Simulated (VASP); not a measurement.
Calculation: modified Becke-Johnson potential (mBJ) with spin-orbit coupling, VASP's PBE PAW potentials (set 64) (plane waves; VASP).

VASP input:

File KPOINTS:
```
Regular mesh
0
G
7 7 5
```

File KPOINTS_OPT:
```
k-points along high-symmetry lines
15
Line-mode
Reciprocal
  0.000000   0.000000   0.000000 ! GAMMA
  0.500000   0.500000   0.000000 ! S

  0.000000   0.000000   0.000000 ! GAMMA
  0.000000   0.000000   0.500000 ! Z

  0.000000   0.000000   0.000000 ! GAMMA
  0.500000   0.000000   0.000000 ! X

  0.000000   0.000000   0.000000 ! GAMMA
  0.000000   0.500000   0.000000 ! Y

  0.000000   0.000000   0.000000 ! GAMMA
  0.500000   0.000000   0.500000 ! U

  0.000000   0.000000   0.000000 ! GAMMA
  0.000000   0.500000   0.500000 ! T

  0.500000   0.500000   0.000000 ! S
  0.500000   0.500000   0.500000 ! R

  0.000000   0.000000   0.500000 ! Z
  0.500000   0.500000   0.500000 ! R
```

File POSCAR:
```
GaN
1
    3.1163375935     0.0000000000     0.0000000000
    0.0000000000     3.1799363199     0.0000000000
    0.0000000000     0.0000000000     4.5394913966
Ga N
2 2
Direct
  0.0000000000   0.0000000000   0.9984506442
  0.5000000000   0.5000000000   0.4984506442
  0.5000000000   0.0000000000   0.2515493558
  0.0000000000   0.5000000000   0.7515493558
```

### INCAR
```
SYSTEM = GaN
PREC = Accurate
ENCUT = 520
EDIFF = 1E-6
NELM = 200
ALGO = Normal
LREAL = .FALSE.
LASPH = .TRUE.
ISMEAR = 0
SIGMA = 0.05
METAGGA = MBJ
LMIXTAU = .TRUE.
LMAXMIX = 4
LWAVE = .FALSE.
LCHARG = .FALSE.
LORBIT = 11
ISIF = 0
LSORBIT = .TRUE.
MAGMOM = 0 0 0 0 0 0 0 0 0 0 0 0
GGA_COMPAT = .FALSE.
```

POTCAR, in this order: Ga_d N (PBE.64 set). Program: vasp_ncl.

The run wrote:

File OSZICAR:
```
       N       E                     dE             d eps       ncg     rms          rms(c)
DAV:   1     0.605992102644E+03    0.60599E+03   -0.16739E+04  7996   0.298E+03
DAV:   2     0.277376150973E+03   -0.32862E+03   -0.31516E+03  7704   0.656E+02
DAV:   3     0.210774317505E+03   -0.66602E+02   -0.64757E+02  7964   0.216E+02
DAV:   4     0.204948151374E+03   -0.58262E+01   -0.57854E+01  9404   0.649E+01
DAV:   5     0.204806880642E+03   -0.14127E+00   -0.14097E+00  8540   0.108E+01    0.131E+01
DAV:   6     0.199973472153E+03   -0.48334E+01   -0.20284E+02 11432   0.217E+02    0.168E+01
DAV:   7     0.212151796977E+03    0.12178E+02   -0.11350E+02  7396   0.706E+01    0.107E+01
DAV:   8     0.210947912798E+03   -0.12039E+01   -0.12513E+01  8832   0.279E+01    0.651E+00
DAV:   9     0.207530104121E+03   -0.34178E+01   -0.59963E+00  7420   0.161E+01    0.779E+00
DAV:  10     0.210582681973E+03    0.30526E+01   -0.52052E+00  9212   0.215E+01    0.803E+00
DAV:  11     0.210076528900E+03   -0.50615E+00   -0.39390E+00  7900   0.119E+01    0.111E+01
DAV:  12     0.210012683751E+03   -0.63845E-01   -0.19174E-01  9620   0.391E+00    0.119E+01
DAV:  13     0.208377294437E+03   -0.16354E+01   -0.35651E+00  8008   0.124E+01    0.142E+01
DAV:  14     0.208146897963E+03   -0.23040E+00   -0.12254E+00  8368   0.600E+00    0.160E+01
DAV:  15     0.210315343150E+03    0.21684E+01   -0.10528E+01  7612   0.211E+01    0.130E+01
DAV:  16     0.210749245761E+03    0.43390E+00   -0.16229E+00  8568   0.857E+00    0.114E+01
DAV:  17     0.210900826730E+03    0.15158E+00   -0.11996E-01 10712   0.258E+00    0.110E+01
DAV:  18     0.210804762369E+03   -0.96064E-01   -0.11469E-01  7644   0.283E+00    0.115E+01
DAV:  19     0.210902680744E+03    0.97918E-01   -0.21228E-02  9540   0.133E+00    0.118E+01
DAV:  20     0.210900508510E+03   -0.21722E-02   -0.45248E-03 11320   0.700E-01    0.120E+01
DAV:  21     0.210906467536E+03    0.59590E-02   -0.10515E-02  7880   0.112E+00    0.119E+01
DAV:  22     0.210899210100E+03   -0.72574E-02   -0.92751E-04  8980   0.300E-01    0.119E+01
DAV:  23     0.210926565570E+03    0.27355E-01   -0.67965E-04  9020   0.388E-01    0.119E+01
DAV:  24     0.210916412107E+03   -0.10153E-01   -0.29861E-03  8152   0.403E-01    0.118E+01
DAV:  25     0.210934539132E+03    0.18127E-01   -0.67502E-04  8732   0.238E-01    0.117E+01
DAV:  26     0.211066293936E+03    0.13175E+00   -0.69466E-03 10056   0.123E+00    0.108E+01
DAV:  27     0.211374924523E+03    0.30863E+00   -0.97462E-03  8524   0.208E+00    0.883E+00
DAV:  28     0.211857211585E+03    0.48229E+00   -0.60118E-02 11664   0.311E+00    0.567E+00
DAV:  29     0.212177265481E+03    0.32005E+00   -0.36843E-02 12356   0.227E+00    0.381E+00
DAV:  30     0.212431679331E+03    0.25441E+00   -0.18255E-02 12104   0.155E+00    0.263E+00
DAV:  31     0.212735880433E+03    0.30420E+00   -0.26865E-02 12344   0.192E+00    0.127E+00
DAV:  32     0.212868918527E+03    0.13304E+00   -0.19606E-02  8744   0.104E+00    0.440E-01
DAV:  33     0.212987355675E+03    0.11844E+00   -0.20623E-03  9048   0.500E-01    0.887E-02
DAV:  34     0.213018393500E+03    0.31038E-01   -0.43658E-04  8596   0.179E-01    0.234E-02
DAV:  35     0.213037259918E+03    0.18866E-01   -0.10268E-04  7396   0.859E-02    0.158E-02
DAV:  36     0.213043760545E+03    0.65006E-02   -0.17804E-05  7968   0.316E-02    0.936E-03
DAV:  37     0.213047054285E+03    0.32937E-02   -0.38802E-05  7212   0.442E-02    0.206E-02
DAV:  38     0.213049556468E+03    0.25022E-02   -0.28335E-06  7328   0.194E-02    0.164E-02
DAV:  39     0.213051264005E+03    0.17075E-02   -0.31069E-07  4608   0.114E-02    0.978E-03
DAV:  40     0.213052874018E+03    0.16100E-02   -0.76510E-07  4124   0.849E-03    0.299E-03
DAV:  41     0.213053321023E+03    0.44701E-03   -0.36952E-07  3536   0.558E-03    0.119E-03
DAV:  42     0.213053496014E+03    0.17499E-03   -0.10953E-07  3520   0.384E-03    0.795E-04
DAV:  43     0.213053447320E+03   -0.48694E-04   -0.11155E-07  3520   0.274E-03    0.328E-04
DAV:  44     0.213053597066E+03    0.14975E-03   -0.63453E-08  3520   0.224E-03    0.273E-04
DAV:  45     0.213053619835E+03    0.22769E-04   -0.26728E-08  3520   0.164E-03    0.296E-04
DAV:  46     0.213053647468E+03    0.27633E-04   -0.10118E-08  3520   0.103E-03    0.247E-04
DAV:  47     0.213053657990E+03    0.10522E-04   -0.47963E-09  3520   0.718E-04    0.162E-04
DAV:  48     0.213053659281E+03    0.12910E-05   -0.25419E-09  3520   0.514E-04    0.637E-05
DAV:  49     0.213053664645E+03    0.53647E-05   -0.13347E-09  3520   0.346E-04    0.107E-05
DAV:  50     0.213053664773E+03    0.12774E-06   -0.56761E-10  3520   0.245E-04
   1 F= 0.21305366E+03 E0= 0.21305366E+03  d E =-.387866E-11  mag=    -0.0000    -0.0000     0.0000
       N       E                     dE             ncg
       N       E                     dE             ncg
```

**OUTCAR**
```
------------------------ aborting loop because EDIFF is reached ----------------------------------------
  volume of cell :       44.99
      direct lattice vectors                 reciprocal lattice vectors
     3.116337593  0.000000000  0.000000000     0.320889496  0.000000000  0.000000000
     0.000000000  3.179936320  0.000000000     0.000000000  0.314471706  0.000000000
     0.000000000  0.000000000  4.539491397     0.000000000  0.000000000  0.220288996
  FREE ENERGIE OF THE ION-ELECTRON SYSTEM (eV)
  ---------------------------------------------------
  free  energy   TOTEN  =       213.0536647730 eV

  energy  without entropy=      213.0536647730  energy(sigma->0) =      213.05366477

     CMBJ =    1.0000

     CMBJA=   -0.0120

     CMBJB=    1.0230

     CMBJE=    0.5000

    CMBJ =    1.3360

 total charge

# of ion       s       p       d       tot
------------------------------------------
    1        0.640   0.704  10.201  11.545
    2        0.640   0.704  10.201  11.545
    3        1.298   2.587   0.000   3.885
    4        1.298   2.587   0.000   3.885
--------------------------------------------------
tot          3.876   6.582  20.402  30.860

 magnetization (x)

# of ion       s       p       d       tot
------------------------------------------
    1        0.000   0.000   0.000   0.000
    2        0.000   0.000   0.000   0.000
    3        0.000  -0.000   0.000  -0.000
    4        0.000  -0.000   0.000  -0.000
--------------------------------------------------
tot          0.000  -0.000   0.000  -0.000

 magnetization (y)

# of ion       s       p       d       tot
------------------------------------------
    1        0.000   0.000   0.000   0.000
    2        0.000   0.000   0.000   0.000
    3        0.000  -0.000   0.000  -0.000
    4        0.000  -0.000   0.000  -0.000
--------------------------------------------------
tot          0.000  -0.000   0.000  -0.000

 magnetization (z)

# of ion       s       p       d       tot
------------------------------------------
    1        0.000   0.000  -0.000  -0.000
    2        0.000   0.000  -0.000  -0.000
    3        0.000   0.000   0.000   0.000
    4        0.000   0.000   0.000   0.000
--------------------------------------------------
tot          0.000   0.000  -0.000  -0.000

 Ion:    1  E_soc:     -0.0095490

 Ion:    2  E_soc:     -0.0095490

 Ion:    3  E_soc:     -0.0000801

 Ion:    4  E_soc:     -0.0000801
```
(Selected blocks of OUTCAR.)

**OUTCAR**
```
 val. band max:        6.0068329391   @ k =   0.0000   0.0000   0.0000

 cond. band min:       8.8722258616   @ k =   0.0000   0.0000   0.0000


 Fermi energy:         6.2142350150

 k-point     1 :       0.0000    0.0000    0.0000
  band No.  band energies     occupation
      1     -10.5354      1.00000
      2     -10.5354      1.00000
      3      -9.4302      1.00000
      4      -9.4302      1.00000
      5      -7.5172      1.00000
      6      -7.5172      1.00000
      7      -7.5061      1.00000
      8      -7.5061      1.00000
      9      -7.3422      1.00000
     10      -7.3422      1.00000
     11      -7.1690      1.00000
     12      -7.1690      1.00000
     13      -7.0486      1.00000
     14      -7.0486      1.00000
     15      -6.9002      1.00000
     16      -6.9002      1.00000
     17      -6.8222      1.00000
     18      -6.8222      1.00000
     19      -6.8190      1.00000
     20      -6.8190      1.00000
     21      -6.7476      1.00000
     22      -6.7476      1.00000
     23      -5.7286      1.00000
     24      -5.7286      1.00000
     25       0.1308      1.00000
     26       0.1308      1.00000
     27       3.2821      1.00000
     28       3.2821      1.00000
     29       3.5580      1.00000
     30       3.5580      1.00000
     31       5.8498      1.00000
     32       5.8498      1.00000
     33       5.8777      1.00000
     34       5.8777      1.00000
     35       6.0068      1.00000
     36       6.0068      1.00000
     37       8.8722      0.00000
     38       8.8722      0.00000
     39      10.5989      0.00000
     40      10.5989      0.00000
     41      14.3460      0.00000
     42      14.3460      0.00000
     43      17.4166      0.00000
     44      17.4166      0.00000

 k-point     2 :       0.1429    0.0000    0.0000
  band No.  band energies     occupation
      1     -10.3997      1.00000
      2     -10.3983      1.00000
      3      -9.4458      1.00000
      4      -9.4174      1.00000
...
```

mBJ is a potential without an energy functional, so only the levels count.

The compound is GaN in the zinc blende structure, a metastable form; wurtzite is the usual one. This cell is a film held at an in-plane strain of -2 % and +0 %.
